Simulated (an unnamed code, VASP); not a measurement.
# WSeS (2H-WSSe bilayer, 3R (AB)) in two plane-wave programs, part 2 of 2

Aim: how closely do two programs agree when they are given the same cell, functional and k mesh? Of the first pair: The structure shown is the start of the unnamed-code relaxation below; VASP solves that cell, so the two are compared at the walk's first step.

VASP 6.6.1 and the unnamed code.

So far: The starting structure; the unnamed code: relaxation, PBE with D4; VASP: single point, PBE with D4, start cell, pair 1.

### Step 4. Differences

Known differences besides the potentials themselves: the unnamed code cuts the interaction across the vacuum, VASP repeats the sheet with a dipole correction (LDIPOL); the data sets hold 72 valence electrons in the unnamed code (on its PAW soft_1 files) and 36 in VASP; the cutoff is 420 eV in the unnamed code and 520 eV in VASP. Total energies have different zeros and are not compared.

Forces (eV/Å; atoms numbered as in POSCAR):

```
atom       unnamed x, y, z          VASP x, y, z
 Se1   0.000, 0.000, 2.711   0.000, 0.000, 2.774
 Se2   0.000, 0.000, 2.653   0.000, 0.000, 2.722
  W3  0.000, 0.000, -0.152  0.000, 0.000, -0.126
  W4  0.000, 0.000, -0.183  0.000, 0.000, -0.147
  S5  0.000, 0.000, -2.497  0.000, 0.000, -2.596
  S6  0.000, 0.000, -2.532  0.000, 0.000, -2.627
```

The forces differ by 41 meV/Å r.m.s., which is 3.2 % of the r.m.s. force of 1.264 eV/Å (both taken over all components). Where the cell holds vacuum, a pressure given here is an average over it and none of the material.

### Step 5. The unnamed code: relaxation, PBE with D4

This run makes the geometry at which the two programs are then compared.

The structure compared here is the end of the unnamed-code relaxation.

This is the run of step 2 again, met here at its other cell.

### Step 6. VASP: single point, PBE with D4, relaxed cell, pair 2

The same cell, functional, mesh and smearing now go to VASP, with its own data sets.

Input file INCAR:

```
SYSTEM = WSeS
PREC = Accurate
ENCUT = 520
EDIFF = 1E-06
NELM = 120
ISMEAR = -1
SIGMA = 0.05
LREAL = .FALSE.
ALGO = Normal
GGA = PE
IVDW = 13
NBANDS = 24
LASPH = .TRUE.
LORBIT = 11
LWAVE = .FALSE.
LCHARG = .FALSE.
ISIF = 2
LDIPOL = .TRUE.
IDIPOL = 3
DIPOL = 0.5 0.5 0.501
LVHAR = .TRUE.
GGA_COMPAT = .FALSE.
EFERMI = MIDGAP
NELMDL = -8
KPAR = 2
```

Input file POSCAR:

```
WSeS
1.0
    3.2186729926      0.0000000000      0.0000000000
   -1.6093364963      2.7874525780      0.0000000000
    0.0000000000      0.0000000000     51.5596256159
Se W S
2 2 2
Direct
    0.3333333333      0.6666666667      0.4082109211
    0.6666666667      0.3333333333      0.5288367217
    0.0000000000      0.0000000000      0.4415478814
    0.3333333333      0.6666666667      0.5621410819
    0.3333333333      0.6666666667      0.4714073290
    0.6666666667      0.3333333333      0.5920575512
```

Input file KPOINTS:

```
Automatic mesh
0
Gamma
12 12 1
0 0 0
```

PAW data sets: Se, W and S (PBE family, release 64).

Started as:

```console
> mpirun -np 2 vasp_std
```

Numbers of over 12 decimals in the logs are rounded to 6 here.

Output:

```text
[banner, memory and clock lines left out]
running    2 mpi-ranks, on    1 nodes
[...]
LDA part: xc-table for (Slater+PW92), standard interpolation
 [... a notice as in an earlier step ...]

 POSCAR, INCAR and KPOINTS ok, starting setup
[...]
entering main loop
       N       E                     dE             d eps       ncg     rms          rms(c)
DAV:   1     0.303342835986E+03    0.30334E+03   -0.11768E+04   912   0.108E+03
DAV:   2    -0.912387899666E+00   -0.30426E+03   -0.29139E+03  1416   0.205E+02
DAV:   3    -0.464093605067E+02   -0.45497E+02   -0.45166E+02  1200   0.954E+01
DAV:   4    -0.476844725874E+02   -0.12751E+01   -0.12660E+01  1248   0.199E+01
[...]
DAV:  26    -0.452544645662E+02   -0.44518E-05   -0.99883E-08   696   0.103E-03    0.743E-04
DAV:  27    -0.452544672107E+02   -0.26445E-05   -0.54179E-08   672   0.668E-04    0.127E-04
DAV:  28    -0.452544678792E+02   -0.66854E-06   -0.12014E-08   592   0.366E-04
   1 F= -.47757801E+02 E0= -.47757800E+02  d E =-.116459E-05
```

Parts of OUTCAR (step 6):

```text
  Edisp (eV):   -2.50333

  Total      -0.38351    -0.38351    -0.35917    -0.00000     0.00000     0.00000
  in kB      -1.32828    -1.32828    -1.24397    -0.00000     0.00000     0.00000
  external pressure =       -1.30 kB  Pullay stress =        0.00 kB

 POSITION                                       TOTAL-FORCE (eV/Angst)
 -----------------------------------------------------------------------------------
     -0.00000      1.85830     21.04720         0.000000     -0.000000      0.043435
      1.60934      0.92915     27.26662         0.000000      0.000000      0.053123
      0.00000      0.00000     22.76604        -0.000000     -0.000000      0.013739
     -0.00000      1.85830     28.98378        -0.000000      0.000000      0.024831
     -0.00000      1.85830     24.30559         0.000000     -0.000000     -0.069966
      1.60934      0.92915     30.52627        -0.000000      0.000000     -0.065163
 -----------------------------------------------------------------------------------
    total drift:                                0.000000     -0.000000     -0.000027

  FREE ENERGIE OF THE ION-ELECTRON SYSTEM (eV)
  ---------------------------------------------------
  free  energy   TOTEN  =       -47.7578010559 eV

  energy  without entropy=      -47.7577998913  energy(sigma->0) =      -47.75780047

[... 1 part as in an earlier step ...]

[... 2 further parts left out ...]
[key lines of the parts left out:]
E-fermi :  -1.8457
```

### Step 7. Comparison

What differs besides the data sets and the points named for the pairs above, as far as they apply: the data sets hold 72 valence electrons in the unnamed code (on its PAW soft_1 files) and 36 in VASP. Total energies have different zeros and are not compared.

The two programs side by side:

```
              quantity  unnamed  VASP  difference
gap on the k mesh (eV)   1.072  1.092      -0.020
```

Forces (eV/Å; atoms numbered as in POSCAR):

| atom | unnamed code x, y, z | VASP x, y, z |
| --- | --- | --- |
| Se1 | 0.000, 0.000, 0.002 | 0.000, 0.000, 0.043 |
| Se2 | 0.000, 0.000, 0.004 | 0.000, 0.000, 0.053 |
| W3 | 0.000, 0.000, -0.002 | 0.000, 0.000, 0.014 |
| W4 | 0.000, 0.000, -0.002 | 0.000, 0.000, 0.025 |
| S5 | 0.000, 0.000, -0.001 | 0.000, 0.000, -0.070 |
| S6 | 0.000, 0.000, 0.000 | 0.000, 0.000, -0.065 |

The forces differ by 28 meV/Å r.m.s., where the r.m.s. force is 0.001 eV/Å in the unnamed code and 0.029 eV/Å in VASP: the atoms lie near their places of rest in the unnamed code, so a percentage would say little (all taken over all components). A gap on the mesh is an upper bound, since the band edges may lie between its points; neither run holds spin-orbit coupling, which can move the band edges of a compound of W. Where the cell holds vacuum, a pressure given here is an average over it and none of the material.

### Step 8. Outcome

| Property | Result |
| --- | --- |
| r.m.s. force difference (single point, PBE with D4, start cell, pair 1) | 3.2 % of the r.m.s. force |
| r.m.s. force difference (single point, PBE with D4, relaxed cell, pair 2) | 28 meV/Å |

In words: The r.m.s. force difference is 28 meV/Å (single point, PBE with D4, relaxed cell, pair 2), beyond the 12 meV/Å picked in this series as the mark of a large difference. The data sets hold unlike numbers of valence electrons (72 in the unnamed code and 36 in VASP), so part of the differences may come from the potentials. What causes the difference of the single point, PBE with D4, start cell, pair 1 pair stays open here. What causes the difference of the single point, PBE with D4, relaxed cell, pair 2 pair stays open here. Such differences can come from data sets, numerical settings and the points named under the comparisons, not from the functional's error against experiment.

[Lines on the potential files, build, host, timing and source positions are cut from VASP's logs without a mark.]

[Logs are printed without paths, hosts, clocks, repeated set-up lines and the standing remarks that a program may print on its own settings, such as how far it seeks lower states.]

[Hosts, paths, dates, database ids (printed as entryN), source tags and the programs' standing remarks are cut or masked in the printed files.]

[VASP runs that did not converge can be left out without a line of their own.]
